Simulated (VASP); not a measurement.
A convergence study with VASP on PbTiO₃ (space group P4mm): a few settings are varied, all else stays as given below, so the limit is that of these other settings.

```
PbTiO3
1.0
    3.88830     0.00000     0.00000
    0.00000     3.88830     0.00000
    0.00000     0.00000     4.13755
Ti Pb O
1 1 3
Direct
  0.50000   0.50000   0.55008
  0.00000   0.00000   0.00000
  0.50000   0.50000   0.11200
  0.00000   0.50000   0.61200
  0.50000   0.00000   0.61200
```

Level of theory: PBE GGA, VASP's PBE PAW potentials (set 64) (plane waves; VASP). The last row used: 400 eV cut-off, 6×6×6 Γ-centred mesh, Fermi-Dirac smearing of 0.020 eV, potentials Ti_sv Pb_d O.

Unless said otherwise, spin-orbit coupling is left out, though it shifts the bands of the heavy elements here. Gaps are read on the run's mesh, which can miss a band edge.

```
setting        E (eV/atom)  pressure (GPa)  largest force (eV/Å)  gap on the mesh (eV)  irreducible k-points
-------------  -----------  --------------  --------------------  --------------------  --------------------
EDIFF = 1E-01      -7.5688            4.48                 1.045                 1.265                    40
EDIFF = 1E-02      -7.5657            1.95                 0.729                 1.627                    40
EDIFF = 1E-03      -7.5655            0.75                 0.742                 1.587                    40
EDIFF = 1E-04      -7.5655             [?]                   [?]                 1.587                    40
EDIFF = 1E-05      -7.5655             [?]                 0.745                   [?]                    40
EDIFF = 1E-06      -7.5655            1.16                 0.745                 1.581                    40
EDIFF = 1E-07      -7.5655            1.17                 0.745                 1.581                    40
EDIFF = 1E-08      -7.5655            1.17                 0.745                 1.581                    40
EDIFF = 1E-10      -7.5655            1.17                 0.745                 1.581                    40
EDIFF = 1E-12      -7.5655            1.17                 0.745                 1.581                    40
```

Task: Some entries are withheld; supply them.

Result: 
- EDIFF = 1E-05, pressure (GPa): 1.14
- EDIFF = 1E-05, gap on the mesh (eV): 1.582
- EDIFF = 1E-04, pressure (GPa): 0.82
- EDIFF = 1E-04, largest force (eV/Å): 0.738

Left out are rungs that failed or repeat a setting and relaxations that didn't move; long series are thinned to 24 rows.

The structure is a typed PbTiO3 crystal (space group no. 99). The cell was not relaxed at this level, forces remain on its atoms.
